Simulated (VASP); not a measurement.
# In4Te3 (I4/mcm) in VASP: single point with PBE

Aim: the single point of In4Te3 with PBE.

All numbers are computed with VASP 6.6.1; they aren't measurements. Logs are shortened: lines on timing, memory, paths and dates and some standing lists are left out, and cuts for length are marked.

## 1. The cell of the first run

Symmetry: I4/mcm, No. 140, tetragonal system. Conventional cell: a = 8.264 Å, b = 8.264 Å, c = 13.176 Å, α = 90.00°, β = 90.00°, γ = 90.00°. Within 4.0 Å of In (site symmetry m) lie 5 Te at 3.03 to 3.40 Å and 5 In at 3.47 to 3.99 Å. Te (site symmetry m2m) has 6 In at 3.03 to 3.21 Å and 1 Te at 3.58 Å within 4.0 Å. Within 4.6 Å of Te (site symmetry 422) lie 8 In at 3.40 Å and 8 Te at 4.55 Å.

## 2. Single point, PBE

Contents of INCAR:

```
SYSTEM = In4Te3
  PREC = Accurate
  ENCUT = 500
  EDIFF = 1E-6
  ISMEAR = 0
  SIGMA = 0.1
  LREAL = .FALSE.
  LASPH = .TRUE.
  NELM = 120
  ALGO = Normal
  ISIF = 2
  LWAVE = .FALSE.
  LCHARG = .FALSE.
  GGA = PE
  NBANDS = 83
  GGA_COMPAT = .FALSE.
```

Contents of KPOINTS:

```
Automatic mesh
0
G
  4 4 4
  0 0 0
```

Contents of POSCAR:

```
In4Te3
1.0
   -4.1320284144      4.1320284144      6.5878727368
    4.1320284144     -4.1320284144      6.5878727368
    4.1320284144      4.1320284144     -6.5878727368
In Te
8 6
Direct
    0.0002772527      0.1971097856      0.5000000000
    0.3028902144      0.4997227473      0.5000000000
    0.4997227473      0.9997227473      0.1968325330
    0.1971097856      0.6971097856      0.1968325330
    0.9997227473      0.8028902144      0.5000000000
    0.6971097856      0.5002772527      0.5000000000
    0.5002772527      0.0002772527      0.8031674670
    0.8028902144      0.3028902144      0.8031674670
    0.3466374583      0.1533625417      0.5000000000
    0.1533625417      0.6533625417      0.8067250834
    0.6533625417      0.8466374583      0.5000000000
    0.8466374583      0.3466374583      0.1932749166
    0.7500000000      0.7500000000      0.0000000000
    0.2500000000      0.2500000000      0.0000000000
```

Potentials or basis: VASP PAW PBE potentials, release 64 (In_d, Te).

Command:

```sh
$ cat potpaw_PBE.64/In_d/POTCAR potpaw_PBE.64/Te/POTCAR > POTCAR
$ mpirun -np 1 vasp_std > vasp.out
```

OUTCAR:

```text
SYSTEM = In4Te3
   PREC = Accurate
   ENCUT = 500
   EDIFF = 1E-6
   ISMEAR = 0
   LREAL = .FALSE.
   LASPH = .TRUE.
   NELM = 120
   ISIF = 2
   GGA = PE

 ion  position               nearest neighbor table
   1  0.000  0.197  0.500-   9 3.03  10 3.21  12 3.21  14 3.40  13 3.40   5 3.47   6 3.54   8 3.61
                             3 3.61   2 3.99
   2  0.303  0.500  0.500-   9 3.03  12 3.21  10 3.21  13 3.40  14 3.40   6 3.47   5 3.54   4 3.61
                             7 3.61   1 3.99
   3  0.500  1.000  0.197-  10 3.03   9 3.21  11 3.21  13 3.40  14 3.40   7 3.47   8 3.54   6 3.61
                             1 3.61   4 3.99
   4  0.197  0.697  0.197-  10 3.03   9 3.21  11 3.21  13 3.40  14 3.40   8 3.47   7 3.54   2 3.61
                             5 3.61   3 3.99
   5  1.000  0.803  0.500-  11 3.03  12 3.21  10 3.21  14 3.40  13 3.40   1 3.47   2 3.54   4 3.61
                             7 3.61   6 3.99
   6  0.697  0.500  0.500-  11 3.03  10 3.21  12 3.21  13 3.40  14 3.40   2 3.47   1 3.54   8 3.61
                             3 3.61   5 3.99
   7  0.500  0.000  0.803-  12 3.03  11 3.21   9 3.21  13 3.40  14 3.40   3 3.47   4 3.54   2 3.61
                             5 3.61   8 3.99
   8  0.803  0.303  0.803-  12 3.03  11 3.21   9 3.21  13 3.40  14 3.40   4 3.47   3 3.54   1 3.61
                             6 3.61   7 3.99
   9  0.347  0.153  0.500-   1 3.03   2 3.03   3 3.21   7 3.21   4 3.21   8 3.21  11 3.58
  10  0.153  0.653  0.807-   3 3.03   4 3.03   1 3.21   6 3.21   5 3.21   2 3.21  12 3.58
  11  0.653  0.847  0.500-   5 3.03   6 3.03   3 3.21   7 3.21   4 3.21   8 3.21   9 3.58
  12  0.847  0.347  0.193-   7 3.03   8 3.03   2 3.21   5 3.21   1 3.21   6 3.21  10 3.58
  13  0.750  0.750  0.000-   4 3.40   8 3.40   5 3.40   1 3.40   2 3.40   6 3.40   7 3.40   3 3.40

  14  0.250  0.250  0.000-   4 3.40   8 3.40   6 3.40   2 3.40   1 3.40   5 3.40   7 3.40   3 3.40

  LATTYP: Found a body centered tetragonal cell.
 ALAT       =     8.2640568288
 C/A-ratio  =     1.5943435224

  Lattice vectors:

 A1 = (  -4.1320284144,   4.1320284144,   6.5878727368)
 A2 = (   4.1320284144,  -4.1320284144,   6.5878727368)
 A3 = (   4.1320284144,   4.1320284144,  -6.5878727368)

Analysis of symmetry for initial positions (statically):
=====================================================================
 Subroutine PRICEL returns:
 Original cell was already a primitive cell.

 Routine SETGRP: Setting up the symmetry group for a
 body centered tetragonal supercell.

 Subroutine GETGRP returns: Found 16 space group operations
 (whereof  8 operations were pure point group operations)
 out of a pool of 16 trial point group operations.

The static configuration has the point symmetry C_4h.
 The point group associated with its full space group is D_4h.

Analysis of symmetry for dynamics (positions and initial velocities):
=====================================================================
 Subroutine PRICEL returns:
 Original cell was already a primitive cell.

 Routine SETGRP: Setting up the symmetry group for a
 body centered tetragonal supercell.

 Subroutine GETGRP returns: Found 16 space group operations
 (whereof  8 operations were pure point group operations)
 out of a pool of 16 trial point group operations.

The dynamic configuration has the point symmetry C_4h.
 The point group associated with its full space group is D_4h.

 Subroutine INISYM returns: Found 16 space group operations
 (whereof  8 operations are pure point group operations),
 and found     1 'primitive' translations

----------------------------------------------------------------------------------------

                                     Primitive cell

  volume of cell :     449.9164

  direct lattice vectors                    reciprocal lattice vectors
    -4.132028414  4.132028414  6.587872737     0.000000000  0.121005944  0.075897034
     4.132028414 -4.132028414  6.587872737     0.121005944  0.000000000  0.075897034
     4.132028414  4.132028414 -6.587872737     0.121005944  0.121005944  0.000000000

  length of vectors
     8.806099297  8.806099297  8.806099297     0.142838364  0.142838364  0.171128248

  position of ions in fractional coordinates (direct lattice)
     0.000277253  0.197109786  0.500000000
     0.302890214  0.499722747  0.500000000
     0.499722747  0.999722747  0.196832533
     0.197109786  0.697109786  0.196832533
     0.999722747  0.802890214  0.500000000
     0.697109786  0.500277253  0.500000000
     0.500277253  0.000277253  0.803167467
     0.802890214  0.302890214  0.803167467
     0.346637458  0.153362542  0.500000000
     0.153362542  0.653362542  0.806725083
     0.653362542  0.846637458  0.500000000
     0.846637458  0.346637458  0.193274917
     0.750000000  0.750000000  0.000000000
     0.250000000  0.250000000  0.000000000

  ion indices of the primitive-cell ions
   primitive index   ion index
                 1           1
                 2           2
                 3           3
                 4           4
                 5           5
                 6           6
                 7           7
                 8           8
                 9           9
                10          10
                11          11
                12          12
                13          13
                14          14

----------------------------------------------------------------------------------------

 KPOINTS: Automatic mesh

Automatic generation of k-mesh.
 Grid dimensions read from file:
 generate k-points for:    4    4    4

 Generating k-lattice:

  Cartesian coordinates                     Fractional coordinates (reciprocal lattice)
     0.000000000  0.030251486  0.018974258     0.250000000  0.000000000  0.000000000
     0.030251486  0.000000000  0.018974258     0.000000000  0.250000000  0.000000000
     0.030251486  0.030251486  0.000000000     0.000000000  0.000000000  0.250000000

  Length of vectors
     0.035709591  0.035709591  0.042782062

  Shift w.r.t. Gamma in fractional coordinates (k-lattice)
     0.000000000  0.000000000  0.000000000

 Subroutine IBZKPT returns following result:
 ===========================================

 Found     13 irreducible k-points:

 Following reciprocal coordinates:
            Coordinates               Weight
  0.000000  0.000000  0.000000      1.000000
  0.250000  0.000000 -0.000000      8.000000
  0.500000  0.000000 -0.000000      4.000000
  0.250000  0.250000 -0.000000      8.000000
  0.500000  0.250000 -0.000000     16.000000
 -0.250000  0.250000  0.000000      4.000000
  0.500000  0.500000 -0.000000      2.000000
  0.250000  0.250000  0.250000      2.000000
 -0.250000  0.250000  0.250000      4.000000
  0.500000  0.500000  0.250000      4.000000
 -0.250000  0.500000  0.250000      8.000000
 -0.250000 -0.250000  0.250000      2.000000
  0.500000  0.500000  0.500000      1.000000
   k-points           NKPTS =     13   k-points in BZ     NKDIM =     13   number of bands    NBANDS=     83
   number of dos      NEDOS =    301   number of ions     NIONS =     14
   total plane-waves  NPLWV = 262144
   dimension x,y,z NGX =    64 NGY =   64 NGZ =   64
   dimension x,y,z NGXF=   128 NGYF=  128 NGZF=  128
   ions per type =               8   6
   NGX,Y,Z   is equivalent  to a cutoff of  12.08, 12.08, 12.08 a.u.
   NGXF,Y,Z  is equivalent  to a cutoff of  24.16, 24.16, 24.16 a.u.
 SYSTEM =  In4Te3
   PREC   = accura    normal or accurate (medium, high low for compatibility)
   ISTART =      0    job   : 0-new  1-cont  2-samecut
   ICHARG =      2    charge: 1-file 2-atom 10-const
   ISPIN  =      1    spin polarized calculation?
   LNONCOLLINEAR =      F non collinear calculations
   LSORBIT =      F    spin-orbit coupling
   LASPH  =      T    aspherical Exc in radial PAW
   ENCUT  =  500.0 eV  36.75 Ry    6.06 a.u.  16.06 16.06 16.06*2*pi/ulx,y,z
   NELM   =    120;   NELMIN=  2; NELMDL= -5     # of ELM steps
   EDIFF  = 0.1E-05   stopping-criterion for ELM
   LREAL  =      F    real-space projection
   EDIFFG = 0.1E-04   stopping-criterion for IOM
   NSW    =      0    number of steps for IOM
   IBRION =     -1    ionic relax: 0-MD 1-quasi-New 2-CG
   NFREE  =      0    steps in history (QN), initial steepest desc. (CG)
   ISIF   =      2    stress and relaxation
   ISYM   =      2    0-nonsym 1-usesym 2-fastsym
   POTIM  = 0.5000    time-step for ionic-motion
   TEBEG  =    0.0;   TEEND  =   0.0 temperature during run
   PSTRESS=    0.0 pullay stress
   NELECT =     140.0000    total number of electrons
   NUPDOWN=      -1.0000    fix difference up-down
   EMIN   =  10.00;   EMAX   =-10.00  energy-range for DOS
   EFERMI =   0.00;   METHOD = LEGACY
   ISMEAR =     0;   SIGMA  =   0.10  broadening in eV -4-tet -1-fermi 0-gaus
   EFERMI_NEDOS =   21; number of points for ismear=-14 and -15
   IALGO  =     38    algorithm
   IMIX   =      4    mixing-type and parameters
     AMIX     =   0.40;   BMIX     =  1.00
     AMIX_MAG =   1.60;   BMIX_MAG =  1.00
  volume/ion in A,a.u.               =      32.14       216.87
  Fermi-wavevector in a.u.,A,eV,Ry     =   1.109363  2.096392 16.744496  1.230686
  Thomas-Fermi vector in A             =   2.245901
   LORBIT       =      0    0 simple, 1 ext, 2 COOP (PROOUT), +10 PAW based schemes
   GGA     = PE    functional components
   LHFCALC =     F    Hartree Fock is set to
   AEXX    =    0.0000 exact exchange contribution
   IVDW    =     0    specifies the selected vdW correction
   LEPSILON=     F    determine dielectric tensor
   LRPA    =     F    only Hartree local field effects (RPA)
 non-spin polarized calculation
 Gauss-broadening in eV      SIGMA  =   0.10
  energy-cutoff  :      500.00
  volume of cell :      449.92
 maximum number of plane-waves:     11453
   NGX = 33   NGY = 33   NGZ = 33

 number of electron     139.9999967 magnetization

 Free energy of the ion-electron system (eV)
  ---------------------------------------------------
  ext. energy  EPLUGINS =         0.00000000
  ---------------------------------------------------
  free energy    TOTEN  =       -41.63451025 eV

  energy without entropy =      -41.60060100  energy(sigma->0) =      -41.61755562

 E-fermi :   5.4830     XC(G=0):  -9.2147

 val. band max:        5.4366402234   @ k =  -0.2500   0.2500   0.2500
 cond. band min:       5.4912500123   @ k =   0.5000   0.2500  -0.0000
 fundamental gap:      0.0546097889
 Fermi energy:         5.4829826088

 k-point     1 :       0.0000    0.0000    0.0000
  band No.  band energies     occupation
      1      -8.9378      2.00000
      2      -8.9351      2.00000
      3      -8.8827      2.00000
      4      -8.8827      2.00000
      5      -8.8782      2.00000
      6      -8.8682      2.00000
[... 74 lines left out ...]
     81       8.0819      0.00000
     82       8.1801      0.00000

 k-point     2 :       0.2500    0.0000   -0.0000
  band No.  band energies     occupation
      1      -8.9368      2.00000
      2      -8.9329      2.00000
      3      -8.8887      2.00000
      4      -8.8875      2.00000
      5      -8.8728      2.00000
      6      -8.8670      2.00000
[... 74 lines left out ...]
     81       8.4046      0.00000
     82       8.6987      0.00000
[... 848 lines left out ...]
     81       8.4603      0.00000
     82       8.9737      0.00000

 k-point    13 :       0.5000    0.5000    0.5000
  band No.  band energies     occupation
      1      -8.9457      2.00000
      2      -8.9050      2.00000
      3      -8.8869      2.00000
      4      -8.8869      2.00000
      5      -8.8808      2.00000
      6      -8.8704      2.00000
[... 74 lines left out ...]
     81       9.1137      0.00000
     82       9.2665      0.00000
 [bands above 82 left out]

------------------------ aborting loop because EDIFF is reached ----------------------------------------

  FORCE on cell =-STRESS in cart. coord.  units (eV):
  Direction    XX          YY          ZZ          XY          YZ          ZX
  --------------------------------------------------------------------------------------
  -------------------------------------------------------------------------------------
  Total       -0.8347930     -0.8347930     -0.6406961      0.0000000      0.0000000      0.0000000
  in kB       -2.9727444     -2.9727444     -2.2815546      0.0000000      0.0000000      0.0000000
  external PRESSURE =      -2.7423478 kB  Pullay stress =       0.0000000 kB

 VOLUME and BASIS-vectors are now :
 -----------------------------------------------------------------------------
  energy-cutoff  :      500.00
  volume of cell :      449.92
      direct lattice vectors                 reciprocal lattice vectors
    -4.132028414  4.132028414  6.587872737     0.000000000  0.121005944  0.075897034
     4.132028414 -4.132028414  6.587872737     0.121005944  0.000000000  0.075897034
     4.132028414  4.132028414 -6.587872737     0.121005944  0.121005944  0.000000000

 POSITION                                       TOTAL-FORCE (eV/Angst)
 -----------------------------------------------------------------------------------
      2.87933      1.25270     -1.99358        -0.033355      0.033355     -0.004869
      2.87933      1.25270      1.99358        -0.033355      0.033355      0.004869
      2.87933     -1.25270      8.58145        -0.033355     -0.033355      0.004869
      2.87933     -1.25270      4.59430        -0.033355     -0.033355     -0.004869
      1.25270      2.87933      8.58145         0.033355     -0.033355      0.004869
      1.25270      2.87933      4.59430         0.033355     -0.033355     -0.004869
      1.25270      5.38473     -1.99358         0.033355      0.033355     -0.004869
      1.25270      5.38473      1.99358         0.033355      0.033355      0.004869
      1.26740      2.86463      0.00000         0.003819     -0.003819     -0.000000
      5.39943      1.26740     -0.00000         0.003819      0.003819     -0.000000
      2.86463      1.26740      6.58787        -0.003819      0.003819     -0.000000
     -1.26740      2.86463      6.58787        -0.003819     -0.003819      0.000000
      0.00000      0.00000      9.88181        -0.000000     -0.000000      0.000000
      0.00000      0.00000      3.29394        -0.000000     -0.000000      0.000000
 -----------------------------------------------------------------------------------
    total drift:                               -0.000000     -0.000000      0.000000

  FREE ENERGIE OF THE ION-ELECTRON SYSTEM (eV)
  ---------------------------------------------------
  free  energy   TOTEN  =       -41.6345102466 eV

  energy  without entropy=      -41.6006010017  energy(sigma->0) =      -41.61755562
```

Run time: 18 min. Hardware: 1 thread of Oxide Virtual Turin-like, shared host; peak memory 0.69 GiB.

Results:

| Property | Result |
| --- | --- |
| Free energy | -41.6345 eV |
| Pressure | -0.3 GPa |
| Largest force | 0.047 eV/Å |
| Band gap on the k mesh | zero (bands 70 and 71 overlap by 0.44 eV) |

Forces on the atoms (eV/Å):
```
In  -0.033  0.033 -0.005
In  -0.033  0.033  0.005
In  -0.033 -0.033  0.005
In  -0.033 -0.033 -0.005
In   0.033 -0.033  0.005
In   0.033 -0.033 -0.005
In   0.033  0.033 -0.005
In   0.033  0.033  0.005
Te   0.004 -0.004  0.000
Te   0.004  0.004  0.000
Te  -0.004  0.004  0.000
Te  -0.004 -0.004  0.000
Te   0.000  0.000  0.000
Te   0.000  0.000  0.000
```

Caveat: spin-orbit coupling is left out, which moves the levels of the heavy elements.

The gap in the log of VASP goes by the Fermi energy; the results here count the filled bands.